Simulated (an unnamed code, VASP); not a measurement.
## MgO2: VASP beside the unnamed code

Contents of INCAR:

```
PREC     = Accurate       # precision mode
ENCUT    = 520            # plane-wave cutoff, eV
EDIFF    = 1E-7           # SCF threshold, eV
ISMEAR   = -1             # smearing method
SIGMA    = 0.05           # smearing width, eV
LREAL    = F              # projectors in reciprocal space
LASPH    = T              # aspherical terms in the spheres
NELM     = 100            # most SCF steps
ALGO     = Normal         # electronic algorithm
ISIF     = 2              # what is computed and relaxed
LWAVE    = F              # write WAVECAR
LCHARG   = T              # write CHGCAR
GGA      = PS             # functional
LELF     = T              # ELF
LVHAR    = T            
NBANDS   = 14             # bands
```

File KPOINTS:

```
regular mesh
0
Gamma
  10 10 10
```

Contents of POSCAR:

```
MgO2
1.0
    1.6047610160      0.9265092046      3.4939788749
   -1.6047610160      0.9265092046      3.4939788749
    0.0000000000     -1.8530184092      3.4939788749
Mg O
1 2
Direct
    0.0000000000      0.0000000000      0.0000000000
    0.5712140000      0.5712140000      0.5712140000
    0.4287860000      0.4287860000      0.4287860000
```

input.yaml

```yaml
crystal:
  lattice:
    - [1.604761016, 0.9265092046, 3.4939788749]
    - [-1.604761016, 0.9265092046, 3.4939788749]
    - [0.0, -1.8530184092, 3.4939788749]
  atoms:
    - { symbol: Mg, position: [0.0, 0.0, 0.0] }
    - { symbol: O, position: [0.571214, 0.571214, 0.571214] }
    - { symbol: O, position: [0.428786, 0.428786, 0.428786] }
hamiltonian:
  xc: pbesol
  pseudopotentials: { kind: paw }
kpoints:
  mp_grid: { grid: [10, 10, 10] }
scf:
  occupations: { method: fermi_dirac, width: 0.05 }
output:
  forces: true
  stress: true
  eigenvalues: true
  write_density: true
  write_potential: true
  elf: true
  volumetric_format: npy
```

The cell comes from a database or a generator and needn't be the stable form of this composition.

Alike in both runs: task single point; functional PBEsol; k mesh 10 × 10 × 10; occupations fermi-dirac, width 0.05 eV; no spin polarisation.

|  | VASP | unnamed code |
| --- | --- | --- |
| version | VASP 6.6.1 | unnamed code |
| potentials or method | VASP PAW PBE potentials, release 64 (Mg, O) | unnamed-code PAW |
| plane-wave cutoff (eV) | 520 | 420 |
| valence electrons in the cell | 14 | 22 |

VASP gave:

| Property | Result |
| --- | --- |
| gap on the k mesh at the Fermi level (eV) | 2.21 |
| least direct gap on the mesh (eV) | 2.21 |
| pressure (GPa) | -5.0 |
| largest component of the traceless stress (GPa) | 1.12 |
| rms of the force components (eV/Å) | 0.057 |

Problem. Which values does the unnamed code return?

Solution. gap on the k mesh at the Fermi level (eV): 2.23; least direct gap on the mesh (eV): 2.23; pressure (GPa): -4.8; largest component of the traceless stress (GPa): 2.17; rms of the force components (eV/Å): 0.143.

Atom by atom the forces differ by 0.086 eV/Å (rms over components). With one functional, cell and mesh, what is left measures potentials, basis and numerics. The two sets of potentials don't hold the same shells in valence.

Caveats: the PAW data sets were made with another functional, which shifts forces and pressure a little (VASP); the pressure holds a Pulay correction of +0.9 GPa for the finite cutoff (unnamed code); the PAW data sets come from PBE, with cores solved anew for the run's functional, which leaves a small shift of forces and pressure (unnamed code). A k mesh can miss the band edges.

How long it took:

- unnamed code: 2.7 s of wall time on 1 thread of an Intel Xeon at 2.3 GHz, started by `dft run input.yaml --threads 1 --pin off --max-ram 3584MiB --backend cpu --events-out ev --progress --plain --runs-dir out`.

Each time is that of a single run on a host shared with other jobs, which can slow it. A time includes anything else that the run computed. The unnamed code was a development build. These times show the scale of the cost.
